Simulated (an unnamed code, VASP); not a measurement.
# TiTeS: VASP beside the unnamed code

Wanted: the spread between two codes on one cell, functional and k mesh. The cell is taken from a series of runs on this material, whose earlier steps may have relaxed, scaled, displaced or heated it; both programs get it as it stands.

Main program and level: unnamed code; plane waves, with VASP 6.6.1 beside it; PBEsol.

## 1. The structure

The cell holds 3 atoms: 1 Ti, 1 S and 1 Te. Cell: a = 3.485 Å, b = 3.512 Å, c = 30.000 Å, α = 90.0°, β = 90.0°, γ = 119.8°. Vacuum lies along c.

## 2. The unnamed code: zone-centre phonons, PBEsol

The unnamed code runs on its PAW soft_1 files.

Second derivatives magnify differences that forces hide, and they need a tight electronic threshold.

The input, input.yaml:

```yaml
crystal:
  lattice:
    - [3.4854096877, 0.0, 0.0]
    - [-1.7427048439, 3.0489427598, 0.0]
    - [0.0, 0.0, 30.0]
  atoms:
    - { symbol: Ti, position: [0.0002592234, 0.0005184469, 0.3395056009] }
    - { symbol: S, position: [0.332322451, 0.6646449021, 0.3809370981] }
    - { symbol: Te, position: [0.6674183255, 0.3348366511, 0.2762239679] }
  periodic: [true, true, false]
kpoints:
  mp_grid: { grid: [15, 15, 1] }
hamiltonian:
  xc: pbesol
  pseudopotentials: { kind: paw, paw: { folder: soft_1 }, xc_functional: pbe }
scf:
  occupations: { method: methfessel_paxton, width: 0.2 }
output:
  eigenvalues: true
phonons:
  method: dfpt
```

Run with:

```
> dft run input.yaml --threads 4 --pin off --max-ram 16384MiB --backend cpu --events-out ev --progress --plain --runs-dir out
```

Numbers of over 12 decimals in the logs are rounded to 6 here.

Log:

```text
zone centre: on kpoints.mp_grid the ground state, and the responses unless they are solved on pairs of k-points, stand on 64 of the mesh's 225 k-points, reduced under 2 symmetry operations, with k and −k counted as one. Each operation leaves every solved displacement unchanged or reverses it
Engine: dft, aarch64-unknown-linux-gnu
Pseudopotentials: kind: paw
Pseudopotential: Ti, paw, valence charge 12, recommended cutoff 420 eV (normal), soft_1/Ti.paw
Pseudopotential: S, paw, valence charge 6, recommended cutoff 420 eV (normal), soft_1/S.paw
Pseudopotential: Te, paw, valence charge 16, recommended cutoff 420 eV (normal), soft_1/Te.paw
Functional definition: PBEsol
  exchange = pbesol_x
  correlation = pbesol_c
Crystal: 3 atoms, lattice volume = 318.804 Å³
Basis set: ecut = 420 eV, 6215 PW (Γ), exchange–correlation on 48×48×432 points (8 copies of the dense FFT grid, shifted against one another)
Bands: 21, of which v1, the nominal top of the filled ones, is band 17 counted from 1 (16 counted from 0)
Symmetry: 2 space group operations
k-points: 64 of 225 (time reversal used)
Non-local potential: Ti, projectors of the file, l = 0: 3, l = 1: 2, l = 2: 3, l = 3: 1
Non-local potential: S, projectors of the file, l = 0: 2, l = 1: 2, l = 2: 1
Non-local potential: Te, projectors of the file, l = 0: 2, l = 1: 2, l = 2: 2, l = 3: 1
PAW form: soft (Blöchl's): semilocal exchange-correlation on the pseudo side does not see the compensation charge
PAW frozen core: Ti, regenerated for the run's functional, and the local potential with it (the file was generated under x = pbe(κ = 0.804, μ = 0.219515), c = pbe(β = 0.066725))
PAW frozen core: S, regenerated for the run's functional, and the local potential with it (the file was generated under x = pbe(κ = 0.804, μ = 0.219515), c = pbe(β = 0.066725))
PAW frozen core: Te, regenerated for the run's functional, and the local potential with it (the file was generated under x = pbe(κ = 0.804, μ = 0.219515), c = pbe(β = 0.066725))
PAW one-centre angular grid: Ti, 590 points (default); XC on 64 Gauss nodes
PAW one-centre angular grid: S, 110 points (default); XC on 64 Gauss nodes
PAW one-centre angular grid: Te, 590 points (default); XC on 64 Gauss nodes
Initial density: superposition of atomic densities (neutral atoms: chi_scale 0, normalization atom)
Initial wavefunctions: pseudopotential atomic-orbital guess
Functional: x = pbesol(κ = 0.804, μ = 0.123457), c = pbesol(β = 0.046)
SCF iter   1: F=—  HF=-10264.183194 eV  |F-HF|=—  |Δ(HF+E_count)|=         —  Δρ=1.91e-2  dr2=3.43e0  ethr=3.10e-3  ⟨swp⟩=15.3  Hψ=11690  notcnv=0
preconditioner: auto → LDOS  [metal: Δε(μ)=0.005 eV  Ē_g=7.071 eV  σ=0.200 eV  W_gap=0.02  n_scr=16 (ndim 8)  ℏωp=8.3 eV  f_vac=0.753  D(μ)=1.40/eV (n_scr^D=8)  β→1.0]
SCF iter   2: F=—  HF=-10264.985085 eV  |F-HF|=—  |Δ(HF+E_count)|=   8.02e-1  S|Δr|=    0.00e0  Δρ=2.12e-2  dr2=1.28e1  ethr=3.10e-3  ⟨swp⟩=12.8  Hψ=16186  notcnv=0  recentre
automatic band count: the SCF goes on with 25 bands, as 21 were too few: they end inside the smearing window of the response
SCF iter   3: F=—  HF=-10263.573468 eV  |F-HF|=—  |Δ(HF+E_count)|=    1.41e0  S|Δr|=    0.00e0  Δρ=5.87e-3  dr2=6.64e-1  ethr=3.10e-3  ⟨swp⟩=5.8  Hψ=4831  notcnv=0  defer=117
SCF iter   4: F=—  HF=-10263.497969 eV  |F-HF|=—  |Δ(HF+E_count)|=   7.55e-2  S|Δr|=    0.00e0  Δρ=2.31e-3  dr2=2.19e-2  ethr=1.95e-3  ⟨swp⟩=2.4  Hψ=2681  notcnv=0  defer=170
SCF iter   5: F=—  HF=-10263.494995 eV  |F-HF|=—  |Δ(HF+E_count)|=   2.97e-3  S|Δr|=    0.00e0  Δρ=5.08e-4  dr2=2.78e-3  ethr=6.44e-5  ⟨swp⟩=4.0  Hψ=3462  notcnv=0  defer=170
SCF iter   6: F=—  HF=-10263.494606 eV  |F-HF|=—  |Δ(HF+E_count)|=   3.89e-4  S|Δr|=    0.00e0  Δρ=1.66e-4  dr2=7.04e-5  ethr=8.17e-6  ⟨swp⟩=3.6  Hψ=2917  notcnv=0  defer=170
SCF iter   7: F=—  HF=-10263.494695 eV  |F-HF|=—  |Δ(HF+E_count)|=   8.92e-5  S|Δr|=    0.00e0  Δρ=4.82e-5  dr2=2.10e-5  ethr=2.07e-7  ⟨swp⟩=3.6  Hψ=3285  notcnv=0  defer=170
SCF iter   8: F=—  HF=-10263.494687 eV  |F-HF|=—  |Δ(HF+E_count)|=   7.95e-6  S|Δr|=    0.00e0  Δρ=1.17e-5  dr2=1.20e-6  ethr=6.19e-8  ⟨swp⟩=3.1  Hψ=2776  notcnv=0  defer=170
SCF iter   9: F=—  HF=-10263.494753 eV  |F-HF|=—  |Δ(HF+E_count)|=   6.55e-5  S|Δr|=    0.00e0  Δρ=1.85e-6  dr2=7.13e-9  ethr=3.53e-9  ⟨swp⟩=3.5  Hψ=3031  notcnv=0  defer=173
SCF iter  10: F=—  HF=-10263.494753 eV  |F-HF|=—  |Δ(HF+E_count)|=   8.92e-8  S|Δr|=    0.00e0  Δρ=5.15e-7  dr2=7.52e-10  ethr=2.10e-11  ⟨swp⟩=3.9  Hψ=3479  notcnv=0  defer=173
SCF iter  11: F=—  HF=-10263.494753 eV  |F-HF|=—  |Δ(HF+E_count)|=   8.23e-9  S|Δr|=    0.00e0  Δρ=1.22e-7  dr2=8.70e-11  ethr=2.21e-12  ⟨swp⟩=3.6  Hψ=3216  notcnv=0  defer=173
SCF iter  12: F=—  HF=-10263.494753 eV  |F-HF|=—  |Δ(HF+E_count)|=   1.44e-9  S|Δr|=    0.00e0  Δρ=3.53e-8  dr2=1.19e-11  ethr=1.00e-12  ⟨swp⟩=1.7  Hψ=1753  notcnv=0  defer=173
SCF iter  13: F=-10263.494753 eV  HF=-10263.494753 eV  |F-HF|=3.27e-11  |Δ(HF+E_count)|=  2.44e-10  S|Δr|=    0.00e0  Δρ=1.69e-8  dr2=7.81e-13  ethr=1.00e-12  ⟨swp⟩=27.9  Hψ=17544  notcnv=0
SCF 1 converged in 13 iterations: F = -10263.494753 eV  dr2 = 7.81e-13
  greatest PAW one-centre occupation: 0.998 electrons in one spin orbital (limit 2), on the Ti atom at site 0 (counted from 0), in its partial waves of l = 0
DFPT response loops at Γ: preconditioner auto → none (partly filled bands, converged f_vac=0.761); β = 0.50; Broyden in place of MSR1
SCF converged after 13 iterations
Stability not checked: this state was not tested for a lower state beside it, because cold or Methfessel-Paxton smearing, or corrected tetrahedra, fill the levels in a way that the test cannot read (fill_not_monotonic; see scf.lower_state_search)
Free energy (F): -10263.494753 eV
Harris-Foulkes:  -10263.494753 eV  (|F-HF|=3.27e-11)
Internal energy: -10263.496648 eV  (E = F + TS)
E sigma→0 (E₀):  -10263.495227 eV
Entropy (-TS):   0.001896 eV (0.632 meV/atom)
Fermi energy:    -4.869539 eV
Step filling:    the computed levels leave a gap of 0.0167 eV = 0.1 smearing widths at the electron count; against every level under it full and every level over it empty, smearing changes F+E_penalty+E_count by +1.146 meV and its σ→0 estimate by +0.673 meV
--- Per-component energies (eV) ---
  E_band       = -933.999146
  E_kinetic    = 559.288662
  E_local      = -61360.170694  (includes V_loc(G=0)·N_el)
  E_nonlocal   = 164.839825
  E_hartree    = 30305.631207
  E_xc         = -325.449700
  E_vxc        = -330.299523  (∫ρ·V_xc dr)
  E_paw        = -6202.869380  (= ΣΔE_a)
  E_vpaw       = -578.919836  (= ΣTr[D̂ρ^β])
  E_aug_tail   = 0.000006  (compensation charges beyond the density's cutoff)
  E_ewald      = 26594.657280
  E_core_change = 0.576145  (= ΣΔE_core)
  E_smearing   = 0.001896  (= −TS)
  E_closure    = 0.000000  (closes the sum)
  Σ components = -10263.494753   (vs F -10263.494753, Δ=0.00e0)
--- Band table (eV; the first three rows and the last of 64) ---
  k-point 0: bands = [... 13 lower, -7.8659, -7.1656, -4.6284, -4.5814, -3.8612, -3.7737, -3.6910, -1.2365 (-1.2365°), ... 4 higher]
  k-point 1: bands = [... 13 lower, -7.8565, -7.0197, -4.8870, -4.7147, -4.1857, -3.5849, -3.5118, -1.5737 (-1.5737°), ... 4 higher]
  k-point 2: bands = [... 13 lower, -7.8342, -6.8014, -5.6738, -4.9734, -4.3727, -3.4193, -3.4192, -2.0909, ... 4 higher]
  k-point 63: bands = [... 13 lower, -8.3249, -8.1676, -7.1457, -6.8291, -4.4642, -3.7314, -3.4097, -2.4487, ... 4 higher]
  ° read free of the cell's end (the report's vacuum.weakly_bound_levels)
--- Phonons (Γ-DFPT): 9 representative perturbations + reference, on 64 of 225 k-points (Σ response iterations 45) ---
  k mesh reduced under 2 symmetry operations, with k and −k counted as one. Each operation leaves every solved displacement unchanged or reverses it
  ASR residual: 7.387e-5 → 0.000e0 eV/Å²; symmetrization residual: 2.260e-5 eV/Å²
  ASR residual per site (eV/Å²): 7.39e-5 2.30e-5 2.92e-5
  Γ frequencies (cm⁻¹): 0.00 0.00 0.00 121.04 121.31 205.60 267.49 269.67 372.69
  non-analytic LO–TO correction: not included (Born effective charges unavailable; polar crystals: no LO–TO splitting at Γ)
```

Wall time 2.7 min (4 threads of Arm Neoverse V1, shared host); peak memory 1.9 GiB.

Reading the cycles: dr2 is the Hartree energy of the density residual (eV), the measure of convergence; HF is the Harris–Foulkes estimate of the energy, which meets the free energy F at convergence.

(Part 1 of 2 ends here.)

[Lines on the potential files, build, host, timing and source positions are cut from VASP's logs without a mark.]

[Logs are printed without paths, hosts, clocks, repeated set-up lines and the standing remarks that a program may print on its own settings, such as how far it seeks lower states.]

[Hosts, paths, dates, database ids (printed as entryN), source tags and the programs' standing remarks are cut or masked in the printed files.]

[VASP runs that did not converge can be left out without a line of their own.]
